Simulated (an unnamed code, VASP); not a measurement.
# Cross-check of Cd2SeS between VASP and the unnamed code, part 2 of 2

One calculation is typed for both programs; each brings its own data sets. How far apart do they land? Of the first pair: The structure shown is the start of the unnamed-code relaxation below; VASP solves that cell, so the two are compared at the walk's first step.

VASP 6.6.1 and the unnamed code.

So far: Set-up; the unnamed code: relaxation, LDA.

### 3. VASP: single point, LDA, start cell, pair 1

Level of this step: LDA; plane waves and PAW (Cd, S, Se) (VASP).

The same cell, functional (in two slightly different forms), mesh and smearing now go to VASP, with its own data sets.

Lines of VASP's logs that name or quote its potential files are left out.

Input file INCAR:

```
SYSTEM = Cd2SeS
PREC = Accurate
ENCUT = 400
EDIFF = 1E-06
NELM = 120
ISMEAR = -1
SIGMA = 0.02
LREAL = .FALSE.
ALGO = Normal
GGA = CA
NBANDS = 89
LORBIT = 11
LWAVE = .FALSE.
LCHARG = .FALSE.
ISIF = 2
LASPH = .TRUE.
GGA_COMPAT = .FALSE.
EFERMI = MIDGAP
KPAR = 4
```

Input file POSCAR:

```
Cd2SeS
1.0
    4.2332870000      0.0000000000      0.0000000000
    0.0000000000      4.2332870000      0.0000000000
    0.0000000000      0.0000000000     23.9470850000
Cd S Se
8 4 4
Direct
    0.0000000000      0.0000000000      0.0000000000
    0.4999998819      0.4999998819      0.1182576501
    0.0000000000      0.0000000000      0.2365153003
    0.4999998819      0.4999998819      0.3547729504
    0.0000000000      0.0000000000      0.4730305588
    0.4999998819      0.4999998819      0.6047729400
    0.0000000000      0.0000000000      0.7365152794
    0.4999998819      0.4999998819      0.8682576188
    0.4999998819      0.0000000000      0.0591288251
    0.0000000000      0.4999998819      0.1773864752
    0.4999998819      0.0000000000      0.2956441254
    0.0000000000      0.4999998819      0.4139017338
    0.4999998819      0.0000000000      0.5389017494
    0.0000000000      0.4999998819      0.6706440888
    0.4999998819      0.0000000000      0.8023864700
    0.0000000000      0.4999998819      0.9341288094
```

Input file KPOINTS:

```
Automatic mesh
0
Gamma
6 6 1
0 0 0
```

Potentials, in the order of the species: Cd, S and Se (LDA family, release 64).

Run with:

```bash
mpirun -np 4 vasp_std
```

Numbers of over 12 decimals in the logs are rounded to 6 here.

The program printed:

```text
[banner, memory and clock lines left out]
running    4 mpi-ranks, on    1 nodes
 distrk:  each k-point on    1 cores,    4 groups
 distr:  one band on    1 cores,    1 groups

 POSCAR found type information on POSCAR CdS Se
 POSCAR found :  3 types and      16 ions
 LDA part: xc-table for (Slater(with rela. corr.)+CA(PZ))
 , standard interpolation
 POSCAR, INCAR and KPOINTS ok, starting setup
 FFT: planning ... GRIDC
 FFT: planning ... GRID_SOFT
 FFT: planning ... GRID
 WAVECAR not read
 entering main loop
       N       E                     dE             d eps       ncg     rms          rms(c)
DAV:   1     0.914114766513E+03    0.91411E+03   -0.59490E+04  1788   0.120E+03
DAV:   2     0.276549592653E+01   -0.91135E+03   -0.88142E+03  2002   0.338E+02
DAV:   3    -0.589902192336E+02   -0.61756E+02   -0.61209E+02  2053   0.859E+01
DAV:   4    -0.599989162795E+02   -0.10087E+01   -0.10058E+01  1992   0.102E+01
DAV:   5    -0.600176692973E+02   -0.18753E-01   -0.18746E-01  2007   0.127E+00    0.198E+01
DAV:   6    -0.566174958993E+02    0.34002E+01   -0.74459E+00  2086   0.147E+01    0.153E+01
DAV:   7    -0.565349393018E+02    0.82557E-01   -0.34915E+00  1931   0.538E+00    0.378E+00
DAV:   8    -0.564279939185E+02    0.10695E+00   -0.69119E-01  2005   0.405E+00    0.122E+00
DAV:   9    -0.564287950413E+02   -0.80112E-03   -0.70596E-02  1952   0.158E+00    0.330E-01
DAV:  10    -0.564280811426E+02    0.71390E-03   -0.51388E-03  1998   0.416E-01    0.128E-01
DAV:  11    -0.564281477644E+02   -0.66622E-04   -0.59077E-04  1960   0.902E-02    0.705E-02
DAV:  12    -0.564281596737E+02   -0.11909E-04   -0.75460E-05  1928   0.386E-02    0.205E-02
DAV:  13    -0.564281576200E+02    0.20537E-05   -0.53162E-06  1608   0.108E-02    0.140E-02
DAV:  14    -0.564281578720E+02   -0.25194E-06   -0.68498E-06  1478   0.765E-03
   1 F= -.56428158E+02 E0= -.56428158E+02  d E =-.339240E-06
```

Parts of OUTCAR (step 3):

```text
ion  position               nearest neighbor table
   1  0.000  0.000  0.000-   9 2.55   9 2.55  16 2.64  16 2.64
   2  0.500  0.500  0.118-   9 2.55  10 2.55   9 2.55  10 2.55
   3  0.000  0.000  0.237-  10 2.55  11 2.55  10 2.55  11 2.55
   4  0.500  0.500  0.355-  12 2.55  11 2.55  12 2.55  11 2.55
   5  0.000  0.000  0.473-  12 2.55  12 2.55  13 2.64  13 2.64
   6  0.500  0.500  0.605-  14 2.64  13 2.64  14 2.64  13 2.64
   7  0.000  0.000  0.737-  14 2.64  15 2.64  14 2.64  15 2.64
   8  0.500  0.500  0.868-  15 2.64  16 2.64  15 2.64  16 2.64
   9  0.500  0.000  0.059-   2 2.55   1 2.55   2 2.55   1 2.55
  10  0.000  0.500  0.177-   3 2.55   2 2.55   3 2.55   2 2.55
  11  0.500  0.000  0.296-   4 2.55   3 2.55   4 2.55   3 2.55
  12  0.000  0.500  0.414-   4 2.55   5 2.55   4 2.55   5 2.55
  13  0.500  0.000  0.539-   5 2.64   6 2.64   5 2.64   6 2.64
  14  0.000  0.500  0.671-   6 2.64   7 2.64   6 2.64   7 2.64
  15  0.500  0.000  0.802-   8 2.64   7 2.64   8 2.64   7 2.64
  16  0.000  0.500  0.934-   1 2.64   8 2.64   1 2.64   8 2.64

  LATTYP: Found a simple tetragonal cell.
 ALAT       =     4.2332870000
 C/A-ratio  =     5.6568536459

 Subroutine GETGRP returns: Found  8 space group operations
 (whereof  4 operations were pure point group operations)

The static configuration has the point symmetry C_2v.
 The point group associated with its full space group is D_2d.

 Found     10 irreducible k-points:

   k-points           NKPTS =     10   k-points in BZ     NKDIM =     10   number of bands    NBANDS=     89

   dimension x,y,z NGX =    28 NGY =   28 NGZ =  160
   dimension x,y,z NGXF=    56 NGYF=   56 NGZF=  320

   ENCUT  =  400.0 eV  29.40 Ry    5.42 a.u.   6.90  6.90 39.05*2*pi/ulx,y,z

   NELECT =     144.0000    total number of electrons

 k-points in reciprocal lattice and weights: Automatic mesh
   0.00000000  0.00000000  0.00000000       0.028
   0.16666667  0.00000000  0.00000000       0.111
   0.33333333  0.00000000  0.00000000       0.111
   0.50000000  0.00000000  0.00000000       0.056
   0.16666667  0.16666667  0.00000000       0.111
   0.33333333  0.16666667  0.00000000       0.222
   0.50000000  0.16666667  0.00000000       0.111
   0.33333333  0.33333333  0.00000000       0.111
   0.50000000  0.33333333  0.00000000       0.111
   0.50000000  0.50000000  0.00000000       0.028

 average (electrostatic) potential at core
       1 -40.5325       2 -40.5389       3 -40.5357       4 -40.5390       5 -40.5326
       6 -40.5224       7 -40.5256       8 -40.5223       9 -90.2667      10 -90.2523
      11 -90.2523      12 -90.2668      13 -62.4993      14 -62.5152      15 -62.5152
      16 -62.4992

 E-fermi :   1.1947

 k-point     1 :       0.0000    0.0000    0.0000
  band No.  band energies     occupation
    ...
     68       0.5871      2.00000
     69       0.5871      2.00000
     70       0.8237      2.00000
     71       0.9516      1.99999
     72       0.9517      1.99999
     73       1.4216      0.00002
     74       2.7430      0.00000
     75       2.7484      0.00000
     76       3.9646      0.00000
     77       4.0605      0.00000
    ...

 k-point     2 :       0.1667    0.0000    0.0000
  band No.  band energies     occupation
    ...
     68       0.4865      2.00000
     69       0.5721      2.00000
     70       0.5767      2.00000
     71       0.5973      2.00000
     72       0.8952      2.00000
     73       2.5539      0.00000
     74       2.9692      0.00000
     75       2.9778      0.00000
     76       4.0701      0.00000
     77       4.0817      0.00000
    ...

 k-point     3 :       0.3333    0.0000    0.0000
  band No.  band energies     occupation
    ...
     68       0.1818      2.00000
     69       0.1876      2.00000
     70       0.2792      2.00000
     71       0.5117      2.00000
     72       0.7045      2.00000
     73       3.3197      0.00000
     74       3.3328      0.00000
     75       3.6161      0.00000
     76       3.6260      0.00000
     77       3.7283      0.00000
    ...

  Total       -7.8416214     -7.8416214     -8.0281642      0.0000000      0.0000000      0.0000000
  in kB      -29.2757729    -29.2757729    -29.9722088      0.0000000      0.0000000      0.0000000
  external PRESSURE =     -29.5079182 kB  Pullay stress =       0.0000000 kB

  energy-cutoff  :      400.00
  volume of cell :      429.15
      direct lattice vectors                 reciprocal lattice vectors
     4.233287000  0.000000000  0.000000000     0.236223058  0.000000000  0.000000000
     0.000000000  4.233287000  0.000000000     0.000000000  0.236223058  0.000000000
     0.000000000  0.000000000 23.947085000     0.000000000  0.000000000  0.041758736

 POSITION                                       TOTAL-FORCE (eV/Angst)
 -----------------------------------------------------------------------------------
      0.00000      0.00000      0.00000         0.000000      0.000000     -0.049803
      2.11664      2.11664      2.83193         0.000000      0.000000      0.012063
      0.00000      0.00000      5.66385         0.000000      0.000000      0.000000
      2.11664      2.11664      8.49578         0.000000      0.000000     -0.012063
      0.00000      0.00000     11.32770         0.000000      0.000000      0.049803
      2.11664      2.11664     14.48255         0.000000      0.000000     -0.012626
      0.00000      0.00000     17.63739         0.000000      0.000000      0.000000
      2.11664      2.11664     20.79224         0.000000      0.000000      0.012626
      2.11664      0.00000      1.41596         0.000000      0.000000      0.008436
      0.00000      2.11664      4.24789         0.000000      0.000000     -0.000031
      2.11664      0.00000      7.07982         0.000000      0.000000      0.000031
      0.00000      2.11664      9.91174         0.000000      0.000000     -0.008436
      2.11664      0.00000     12.90513         0.000000      0.000000      0.001881
      0.00000      2.11664     16.05997         0.000000      0.000000     -0.000044
      2.11664      0.00000     19.21482         0.000000      0.000000      0.000044
      0.00000      2.11664     22.36966         0.000000      0.000000     -0.001881
 -----------------------------------------------------------------------------------
    total drift:                                0.001628      0.001628     -0.001162

  FREE ENERGIE OF THE ION-ELECTRON SYSTEM (eV)
  ---------------------------------------------------
  free  energy   TOTEN  =       -56.4281578720 eV

  energy  without entropy=      -56.4281575327  energy(sigma->0) =      -56.42815770

 total charge
# of ion       s       p       d       tot
------------------------------------------
    1        0.448   0.317   9.544  10.308
    2        0.438   0.319   9.548  10.305
    3        0.437   0.319   9.548  10.304
    4        0.438   0.319   9.548  10.305
    5        0.448   0.317   9.544  10.308
    6        0.458   0.315   9.539  10.312
    7        0.458   0.315   9.539  10.312
    8        0.458   0.315   9.539  10.312
    9        1.326   2.360   0.000   3.685
   10        1.325   2.362   0.000   3.687
   11        1.325   2.362   0.000   3.687
   12        1.326   2.360   0.000   3.685
   13        1.450   2.374   0.022   3.846
   14        1.450   2.371   0.022   3.844
   15        1.450   2.371   0.022   3.844
   16        1.450   2.374   0.022   3.846
--------------------------------------------------
tot         14.682  21.471  76.438 112.591

[... 3 further parts left out ...]
```

The run ends at a pressure of -2.95 GPa, with forces up to 0.050 eV/Å.

### 4. Side by side

Known differences besides the potentials themselves: the two LDA forms differ slightly; the data sets hold 248 valence electrons in the unnamed code (on its default PAW (the set named soft_2) files) and 144 in VASP; the cutoff is 420 eV in the unnamed code and 400 eV in VASP; VASP's log shows a relativistic correction to its local exchange, the unnamed code's none. Total energies have different zeros and are not compared.

The forces differ by 0.2 meV/Å r.m.s.; no other quantity is compared for this pair.

### 5. The unnamed code: relaxation, LDA

This run makes the geometry at which the two programs are then compared. The cell compared in this pair holds 409.70 Å³, against 429.15 Å³ for the pair before.

The structure compared here is the end of the unnamed-code relaxation.

This is the run of step 2 again, met here at its other cell.

### 6. VASP: single point, LDA, cell relaxed in part, pair 2

The same cell, functional (in two slightly different forms), mesh and smearing now go to VASP, with its own data sets.

INCAR: that of step 3 with these lines changed.

```diff
@@ -2,3 +2,3 @@
 PREC = Accurate
-ENCUT = 400
+ENCUT = 500
 EDIFF = 1E-06
```

Input file POSCAR:

```
Cd2SeS
1.0
    4.2332865119      0.0000000000      0.0000000000
    0.0000000000      4.2332865119      0.0000000000
    0.0000000000      0.0000000000     22.8619688508
Cd S Se
8 4 4
Direct
    0.0000000000      0.0000000000      0.0007356656
    0.5000000000      0.5000000000      0.1187958525
    0.0000000000      0.0000000000      0.2365152890
    0.5000000000      0.5000000000      0.3542347255
    0.0000000000      0.0000000000      0.4722949124
    0.5000000000      0.5000000000      0.6042958644
    0.0000000000      0.0000000000      0.7365152890
    0.5000000000      0.5000000000      0.8687347136
    0.5000000000      0.0000000000      0.0598738026
    0.0000000000      0.5000000000      0.1776331044
    0.5000000000      0.0000000000      0.2953974737
    0.0000000000      0.5000000000      0.4131567754
    0.5000000000      0.0000000000      0.5382490352
    0.0000000000      0.5000000000      0.6704290929
    0.5000000000      0.0000000000      0.8026014852
    0.0000000000      0.5000000000      0.9347815428
```

KPOINTS is that of step 3.

Run with:

```bash
mpirun -np 4 vasp_std
```

The program printed:

```text
[... set-up lines as in an earlier step ...]
 entering main loop
       N       E                     dE             d eps       ncg     rms          rms(c)
DAV:   1     0.104550556387E+04    0.10455E+04   -0.67469E+04  1780   0.144E+03
DAV:   2     0.156425127247E+02   -0.10299E+04   -0.98822E+03  1935   0.370E+02
DAV:   3    -0.588085197633E+02   -0.74451E+02   -0.73689E+02  2059   0.961E+01
DAV:   4    -0.601240556692E+02   -0.13155E+01   -0.13111E+01  2008   0.117E+01
[...]
DAV:  12    -0.565740892231E+02   -0.14423E-04   -0.57532E-05  1960   0.322E-02    0.219E-02
DAV:  13    -0.565740865258E+02    0.26973E-05   -0.99849E-06  1560   0.145E-02    0.111E-02
DAV:  14    -0.565740868455E+02   -0.31973E-06   -0.42752E-06  1512   0.577E-03
   1 F= -.56574087E+02 E0= -.56574087E+02  d E =-.121070E-07
```

OUTCAR, selected parts (step 6):

```text
  Total       -0.6566066     -0.6566066      1.2152369      0.0000000      0.0000000      0.0000000
  in kB       -2.5677153     -2.5677153      4.7522862      0.0000000      0.0000000      0.0000000
  external PRESSURE =      -0.1277148 kB  Pullay stress =       0.0000000 kB

 POSITION                                       TOTAL-FORCE (eV/Angst)
 -----------------------------------------------------------------------------------
      0.00000      0.00000      0.01682         0.000000      0.000000     -0.012216
      2.11664      2.11664      2.71591         0.000000      0.000000      0.003074
      0.00000      0.00000      5.40721         0.000000      0.000000      0.000000
      2.11664      2.11664      8.09850         0.000000      0.000000     -0.003074
      0.00000      0.00000     10.79759         0.000000      0.000000      0.012216
      2.11664      2.11664     13.81539         0.000000      0.000000     -0.003940
      0.00000      0.00000     16.83819         0.000000      0.000000      0.000000
      2.11664      2.11664     19.86099         0.000000      0.000000      0.003940
      2.11664      0.00000      1.36883         0.000000      0.000000     -0.011300
      0.00000      2.11664      4.06104         0.000000      0.000000      0.003412
      2.11664      0.00000      6.75337         0.000000      0.000000     -0.003412
      0.00000      2.11664      9.44558         0.000000      0.000000      0.011300
      2.11664      0.00000     12.30543         0.000000      0.000000      0.012063
      0.00000      2.11664     15.32733         0.000000      0.000000     -0.004295
      2.11664      0.00000     18.34905         0.000000      0.000000      0.004295
      0.00000      2.11664     21.37095         0.000000      0.000000     -0.012063
 -----------------------------------------------------------------------------------
    total drift:                                0.000000     -0.000000      0.000017

  FREE ENERGIE OF THE ION-ELECTRON SYSTEM (eV)
  ---------------------------------------------------
  free  energy   TOTEN  =       -56.5740868455 eV

  energy  without entropy=      -56.5740868334  energy(sigma->0) =      -56.57408684

[... 1 part as in an earlier step ...]

[... 2 further parts left out ...]
[key lines of the parts left out:]
E-fermi :   1.6131
```

The run ends at a pressure of -0.01 GPa, with forces up to 0.012 eV/Å.

### 7. Side by side

What differs besides the data sets and the points named for the pairs above, as far as they apply: the data sets hold 248 valence electrons in the unnamed code (on its default PAW (the set named soft_2) files) and 144 in VASP; the cutoff is 420 eV in the unnamed code and 500 eV in VASP; the unnamed code's pressure holds a Pulay correction, VASP's none. Total energies have different zeros and are not compared.

The two programs side by side:

| quantity | unnamed code | VASP | difference |
| --- | --- | --- | --- |
| pressure (GPa) | -0.51 | -0.01 | -0.50 |
| gap on the k mesh (eV) | 0.575 | 0.608 | -0.033 |

The largest component of a force difference here is 3 meV/Å. A gap on the mesh is an upper bound, since the band edges may lie between its points.

### 8. Outcome

* r.m.s. force difference (single point, LDA, start cell, pair 1): 0.2 meV/Å
* difference in gap on the k mesh (single point, LDA, cell relaxed in part, pair 2): -0.033 eV

**Reading.** The difference in gap on the k mesh is -0.033 eV (single point, LDA, cell relaxed in part, pair 2), within the 0.08 eV picked in this series as the mark of a large difference. The data sets hold unlike numbers of valence electrons (248 in the unnamed code and 144 in VASP), so part of the differences may come from the potentials. Such differences can come from data sets, numerical settings and the points named under the comparisons, not from the functional's error against experiment.

[Lines on the potential files, build, host, timing and source positions are cut from VASP's logs without a mark.]

[Logs are printed without paths, hosts, clocks, repeated set-up lines and the standing remarks that a program may print on its own settings, such as how far it seeks lower states.]

[Hosts, paths, dates, database ids (printed as entryN), source tags and the programs' standing remarks are cut or masked in the printed files.]

[VASP runs that did not converge can be left out without a line of their own.]
